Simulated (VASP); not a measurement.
# MgH2 (P-3m1) in VASP: single point with r2SCAN

Aim: the single point of MgH2 with r2SCAN.

Everything below comes from runs of VASP 6.6.1. Logs are shortened: lines on timing, memory, paths and dates and some standing lists are left out, and cuts for length are marked.

## (1) The structure

Symmetry: P-3m1, No. 164, trigonal system. The conventional cell has a = 2.967 Å, b = 2.967 Å, c = 4.186 Å, α = 90.00°, β = 90.00°, γ = 120.00°. Mg (site symmetry -3m) is surrounded by 6 H at 1.95 Å. H (site symmetry 3m) is surrounded by 3 Mg at 1.95 Å.

The cell was built by a generator and needn't be a form met in nature.

## (2) Single point, r2SCAN

File POSCAR:

```
MgH2
1.0
    2.9673158605     -0.0000002857      0.0000000000
   -1.4836576828      2.5697710591      0.0000000000
    0.0000000000      0.0000000000      4.1856447903
Mg H
1 2
Direct
    0.0000000000      0.0000000000      0.0000000000
    0.3333333333      0.6666666667      0.2233277338
    0.6666666667      0.3333333333      0.7766722662
```

File INCAR.step1:

```
  PREC = Accurate
  ENCUT = 520
  ISMEAR = 0
  SIGMA = 0.01
  LREAL = F
  LASPH = T
  NELM = 60
  NBANDS = 9
  GGA = PE
  ALGO = Normal
  EDIFF = 1E-4
  LWAVE = T
  LCHARG = F
```

File INCAR.step2:

```
  PREC = Accurate
  ENCUT = 520
  EDIFF = 1E-6
  ISMEAR = 0
  SIGMA = 0.01
  LREAL = F
  LASPH = T
  NELM = 60
  ALGO = Normal
  ISIF = 2
  LWAVE = F
  LCHARG = F
  METAGGA = R2SCAN
  LMIXTAU = T
  NBANDS = 9
  ISTART = 1
```

File KPOINTS:

```
regular mesh
0
Gamma
  9 9 6
```

Potentials or basis: VASP PAW PBE potentials, release 64 (Mg, H).

The run is started by

```
> cat potpaw_PBE.64/Mg/POTCAR potpaw_PBE.64/H/POTCAR > POTCAR
> cp INCAR.step1 INCAR
> mpirun -np 1 vasp_std > vasp.out
> cp INCAR.step2 INCAR
> mpirun -np 1 vasp_std > vasp.out
```

OUTCAR:

```text
PREC = Accurate
   ENCUT = 520
   EDIFF = 1E-6
   ISMEAR = 0
   LREAL = F
   LASPH = T
   NELM = 60
   ISIF = 2
   METAGGA = R2SCAN
   ISTART = 1

 ion  position               nearest neighbor table
   1  0.000  0.000  0.000-   2 1.95   3 1.95   2 1.95   3 1.95   3 1.95   2 1.95
   2  0.333  0.667  0.223-   1 1.95   1 1.95   1 1.95
   3  0.667  0.333  0.777-   1 1.95   1 1.95   1 1.95

  LATTYP: Found a hexagonal cell.
 ALAT       =     2.9673158605
 C/A-ratio  =     1.4105828254

  Lattice vectors:

 A1 = (   2.9673158605,  -0.0000002857,   0.0000000000)
 A2 = (  -1.4836576828,   2.5697710591,   0.0000000000)
 A3 = (   0.0000000000,   0.0000000000,   4.1856447903)

Analysis of symmetry for initial positions (statically):
=====================================================================
 Subroutine PRICEL returns:
 Original cell was already a primitive cell.

 Routine SETGRP: Setting up the symmetry group for a
 hexagonal supercell.

 Subroutine GETGRP returns: Found 12 space group operations
 (whereof 12 operations were pure point group operations)
 out of a pool of 24 trial point group operations.

The static configuration has the point symmetry D_3d.

Analysis of symmetry for dynamics (positions and initial velocities):
=====================================================================
 Subroutine PRICEL returns:
 Original cell was already a primitive cell.

 Routine SETGRP: Setting up the symmetry group for a
 hexagonal supercell.

 Subroutine GETGRP returns: Found 12 space group operations
 (whereof 12 operations were pure point group operations)
 out of a pool of 24 trial point group operations.

The dynamic configuration has the point symmetry D_3d.

 Subroutine INISYM returns: Found 12 space group operations
 (whereof 12 operations are pure point group operations),
 and found     1 'primitive' translations

----------------------------------------------------------------------------------------

                                     Primitive cell

  volume of cell :      31.9169

  direct lattice vectors                    reciprocal lattice vectors
     2.967315860 -0.000000286  0.000000000     0.337004924  0.194569840  0.000000000
    -1.483657683  2.569771059  0.000000000     0.000000037  0.389139745  0.000000000
     0.000000000  0.000000000  4.185644790     0.000000000  0.000000000  0.238911816

  length of vectors
     2.967315861  2.967315860  4.185644790     0.389139745  0.389139745  0.238911816

  position of ions in fractional coordinates (direct lattice)
     0.000000000  0.000000000  0.000000000
     0.333333333  0.666666667  0.223327734
     0.666666667  0.333333333  0.776672266

  ion indices of the primitive-cell ions
   primitive index   ion index
                 1           1
                 2           2
                 3           3

----------------------------------------------------------------------------------------

 KPOINTS: regular mesh

Automatic generation of k-mesh.
 Grid dimensions read from file:
 generate k-points for:    9    9    6

 Generating k-lattice:

  Cartesian coordinates                     Fractional coordinates (reciprocal lattice)
     0.037444992  0.021618871  0.000000000     0.111111111  0.000000000  0.000000000
     0.000000004  0.043237749  0.000000000     0.000000000  0.111111111  0.000000000
     0.000000000  0.000000000  0.039818636     0.000000000  0.000000000  0.166666667

  Length of vectors
     0.043237749  0.043237749  0.039818636

  Shift w.r.t. Gamma in fractional coordinates (k-lattice)
     0.000000000  0.000000000  0.000000000

 Subroutine IBZKPT returns following result:
 ===========================================

 Found     62 irreducible k-points:

 Following reciprocal coordinates:
            Coordinates               Weight
  0.000000  0.000000  0.000000      1.000000
  0.111111 -0.000000  0.000000      6.000000
  0.222222 -0.000000  0.000000      6.000000
  0.333333 -0.000000  0.000000      6.000000
  0.444444 -0.000000  0.000000      6.000000
  0.111111  0.111111  0.000000      6.000000
[... 16 lines left out ...]
  0.222222  0.111111  0.166667     12.000000
 -0.111111  0.333333  0.166667     12.000000
 [... further k-points ...]
   k-points           NKPTS =     62   k-points in BZ     NKDIM =     62   number of bands    NBANDS=      9
   number of dos      NEDOS =    301   number of ions     NIONS =      3
   total plane-waves  NPLWV =  18432
   dimension x,y,z NGX =    24 NGY =   24 NGZ =   32
   dimension x,y,z NGXF=    48 NGYF=   48 NGZF=   64
   ions per type =               1   2
   NGX,Y,Z   is equivalent  to a cutoff of  13.45, 13.45, 12.71 a.u.
   NGXF,Y,Z  is equivalent  to a cutoff of  26.89, 26.89, 25.42 a.u.
 SYSTEM =  unknown system
   PREC   = accura    normal or accurate (medium, high low for compatibility)
   ISTART =      1    job   : 0-new  1-cont  2-samecut
   ICHARG =      0    charge: 1-file 2-atom 10-const
   ISPIN  =      1    spin polarized calculation?
   LNONCOLLINEAR =      F non collinear calculations
   LSORBIT =      F    spin-orbit coupling
   LASPH  =      T    aspherical Exc in radial PAW
   ENCUT  =  520.0 eV  38.22 Ry    6.18 a.u.   5.52  5.52  7.78*2*pi/ulx,y,z
   NELM   =     60;   NELMIN=  2; NELMDL=  0     # of ELM steps
   EDIFF  = 0.1E-05   stopping-criterion for ELM
   LREAL  =      F    real-space projection
   EDIFFG = 0.1E-04   stopping-criterion for IOM
   NSW    =      0    number of steps for IOM
   IBRION =     -1    ionic relax: 0-MD 1-quasi-New 2-CG
   NFREE  =      0    steps in history (QN), initial steepest desc. (CG)
   ISIF   =      2    stress and relaxation
   ISYM   =      2    0-nonsym 1-usesym 2-fastsym
   POTIM  = 0.5000    time-step for ionic-motion
   TEBEG  =    0.0;   TEEND  =   0.0 temperature during run
   PSTRESS=    0.0 pullay stress
   NELECT =       4.0000    total number of electrons
   NUPDOWN=      -1.0000    fix difference up-down
   EMIN   =  10.00;   EMAX   =-10.00  energy-range for DOS
   EFERMI =   0.00;   METHOD = LEGACY
   ISMEAR =     0;   SIGMA  =   0.01  broadening in eV -4-tet -1-fermi 0-gaus
   EFERMI_NEDOS =   21; number of points for ismear=-14 and -15
   IALGO  =     38    algorithm
   IMIX   =      4    mixing-type and parameters
     AMIX     =   0.40;   BMIX     =  1.00
     AMIX_MAG =   1.60;   BMIX_MAG =  1.00
  volume/ion in A,a.u.               =      10.64        71.80
  Fermi-wavevector in a.u.,A,eV,Ry     =   0.819259  1.548175  9.132034  0.671186
  Thomas-Fermi vector in A             =   1.930032
   LORBIT       =      0    0 simple, 1 ext, 2 COOP (PROOUT), +10 PAW based schemes
   METAGGA = R2SCAN    functional components
   LHFCALC =     F    Hartree Fock is set to
   AEXX    =    0.0000 exact exchange contribution
   IVDW    =     0    specifies the selected vdW correction
   LEPSILON=     F    determine dielectric tensor
   LRPA    =     F    only Hartree local field effects (RPA)
 non-spin polarized calculation
 Gauss-broadening in eV      SIGMA  =   0.01
  energy-cutoff  :      520.00
  volume of cell :       31.92
 maximum number of plane-waves:       915
 NGX is ok and might be reduce to    24
   NGX = 11   NGY = 11   NGZ = 15

 number of electron       3.9999999 magnetization

 Free energy of the ion-electron system (eV)
  ---------------------------------------------------
  ext. energy  EPLUGINS =         0.00000000
  ---------------------------------------------------
  free energy    TOTEN  =       -11.63279440 eV

  energy without entropy =      -11.63279440  energy(sigma->0) =      -11.63279440

 E-fermi :  -1.0073     XC(G=0):  -8.4278

 val. band max:       -1.0606326583   @ k =   0.2222   0.1111   0.0000
 cond. band min:       3.4005889337   @ k =   0.4444  -0.0000   0.3333
 fundamental gap:      4.4612215921
 Fermi energy:        -1.0073061055

 k-point     1 :       0.0000    0.0000    0.0000
  band No.  band energies     occupation
      1      -7.7325      2.00000
      2      -1.6051      2.00000
      3       4.9369      0.00000
      4      13.1935      0.00000
      5      14.6724      0.00000
      6      14.6724      0.00000
      7      15.0745      0.00000
      8      17.5324      0.00000
      9      17.5324      0.00000

 k-point     2 :       0.1111   -0.0000    0.0000
  band No.  band energies     occupation
      1      -7.4718      2.00000
      2      -1.4772      2.00000
      3       5.2068      0.00000
      4      10.5686      0.00000
      5      13.3678      0.00000
      6      13.7895      0.00000
      7      16.4379      0.00000
      8      18.6979      0.00000
      9      18.8396      0.00000

 k-point     3 :       0.2222   -0.0000    0.0000
  band No.  band energies     occupation
      1      -6.7084      2.00000
      2      -1.1901      2.00000
      3       5.9372      0.00000
      4       7.6486      0.00000
      5      11.1201      0.00000
      6      12.5745      0.00000
      7      15.6280      0.00000
      8      17.4951      0.00000
      9      19.1424      0.00000

 k-point     4 :       0.3333   -0.0000    0.0000
  band No.  band energies     occupation
      1      -5.5127      2.00000
      2      -1.1379      2.00000
      3       5.2306      0.00000
      4       7.5291      0.00000
      5       9.1136      0.00000
      6      11.6970      0.00000
      7      13.3226      0.00000
      8      16.1599      0.00000
      9      17.4793      0.00000
[... 205 lines left out ...]
 k-point    22 :       0.1111    0.1111    0.1667
  band No.  band energies     occupation
      1      -6.7942      2.00000
      2      -1.8416      2.00000
      3       6.2949      0.00000
      4       9.1482      0.00000
      5      10.7404      0.00000
      6      13.5763      0.00000
      7      15.6968      0.00000
      8      17.5895      0.00000
      9      18.7564      0.00000

 k-point    23 :       0.2222    0.1111    0.1667
  band No.  band energies     occupation
      1      -5.8185      2.00000
      2      -1.4523      2.00000
      3       5.3474      0.00000
      4       8.8348      0.00000
      5       8.9533      0.00000
      6      11.5667      0.00000
      7      14.1450      0.00000
      8      15.8068      0.00000
      9      19.0520      0.00000

 k-point    24 :      -0.1111    0.3333    0.1667
  band No.  band energies     occupation
      1      -5.8190      2.00000
      2      -1.4675      2.00000
      3       5.9246      0.00000
      4       7.5049      0.00000
      5       9.2552      0.00000
      6      11.6700      0.00000
      7      14.3763      0.00000
      8      17.1554      0.00000
      9      18.7237      0.00000

 [... further k-points ...]
[... 5 lines left out ...]
  --------------------------------------------------------------------------------------
  -------------------------------------------------------------------------------------
  Total        0.2764330      0.2764330      0.1905965      0.0000000     -0.0000000      0.0000000
  in kB       13.8764967     13.8764967      9.5676441      0.0000000     -0.0000000      0.0000000
  external PRESSURE =      12.4402125 kB  Pullay stress =       0.0000000 kB

 VOLUME and BASIS-vectors are now :
 -----------------------------------------------------------------------------
  energy-cutoff  :      520.00
  volume of cell :       31.92
      direct lattice vectors                 reciprocal lattice vectors
     2.967315860 -0.000000286  0.000000000     0.337004924  0.194569840  0.000000000
    -1.483657683  2.569771059  0.000000000     0.000000037  0.389139745  0.000000000
     0.000000000  0.000000000  4.185644790     0.000000000  0.000000000  0.238911816

 POSITION                                       TOTAL-FORCE (eV/Angst)
 -----------------------------------------------------------------------------------
      0.00000      0.00000      0.00000         0.000000     -0.000000      0.000000
      0.00000      1.71318      0.93477         0.000000     -0.000000     -0.063505
      1.48366      0.85659      3.25087        -0.000000      0.000000      0.063505
 -----------------------------------------------------------------------------------
    total drift:                                0.000000     -0.000000      0.000000

  FREE ENERGIE OF THE ION-ELECTRON SYSTEM (eV)
  ---------------------------------------------------
  free  energy   TOTEN  =       -11.6327944001 eV

  energy  without entropy=      -11.6327944001  energy(sigma->0) =      -11.63279440
```

It took 48 s on 1 thread of Intel Xeon Platinum 8375C at 2.90GHz (Ice Lake), shared host; peak memory 0.16 GiB.

Results:

```yaml
Free_energy: -11.6328 eV
Pressure: 1.2 GPa
Largest_force: 0.064 eV/Å
Band_gap_on_the_k_mesh: 4.46 eV, indirect (least direct gap 5.38 eV)
```

Forces in eV/Å, atoms in the order of the input:
```
Mg   0.000  0.000  0.000
H    0.000  0.000 -0.064
H    0.000  0.000  0.064
```

Caveat: the PAW data sets were made with another functional, which shifts forces and pressure a little; an odd mesh through Γ misses points on the zone boundary, where band edges often lie.
